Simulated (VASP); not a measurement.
These are LDA (Ceperley-Alder, Perdew-Zunger), VASP's LDA PAW potentials (set 64) (plane waves; VASP) values and carry that method's errors.

A VASP calculation is set up with these files.

INCAR:
```
PREC  =  Accurate
LCHARG  =  .FALSE.
LMAXMIX  =  4   ! l cut-off of mixed one-centre charges
SIGMA  =  0.136   ! width (eV)
NELM  =  100   ! most electronic steps
EDIFF  =  1E-6
LASPH  =  .TRUE.   ! aspherical one-centre terms
ISIF  =  2   ! forces and stress, cell fixed
LWAVE  =  .FALSE.
ENCUT  =  300   ! plane-wave cut-off (eV)
SYSTEM  =  SiRh
ISMEAR  =  -1
LREAL  =  .FALSE.   ! projection in real space or not
ALGO  =  Normal
```

**KPOINTS**
```
Automatic mesh
0
Gamma
4 7 4
0 0 0
```

POSCAR:
```
SiRh
1
    5.6667140000     0.0000000000     0.0000000000
    0.0000000000     3.1537850000     0.0000000000
    0.0000000000     0.0000000000     6.5242690000
Si Rh
4 4
Direct
  0.1838800000   0.2500000000   0.4435700000
  0.8161200000   0.7500000000   0.5564300000
  0.3161200000   0.7500000000   0.9435700000
  0.6838800000   0.2500000000   0.0564300000
  0.0021000000   0.2500000000   0.7972500000
  0.9979000000   0.7500000000   0.2027500000
  0.4979000000   0.7500000000   0.2972500000
  0.5021000000   0.2500000000   0.7027500000
```

POTCAR, in this order: Si Rh_pv (LDA.64 set). Program: vasp_std.

### Question
What will the output report for the number of irreducible k-points (NKPTS), largest plane-wave count, number of space-group operations, FFT grid (NGX, NGY, NGZ)?

### Answer

| Quantity | Result |
|---|---|
| number of irreducible k-points (NKPTS) | 36 |
| largest plane-wave count | 1400 |
| number of space-group operations | 8 |
| FFT grid (NGX, NGY, NGZ) | 32 × 18 × 40 |

The structure comes from a computed database's SiRh entry; how it stands against other phases isn't given here. The cell was not relaxed at this level.
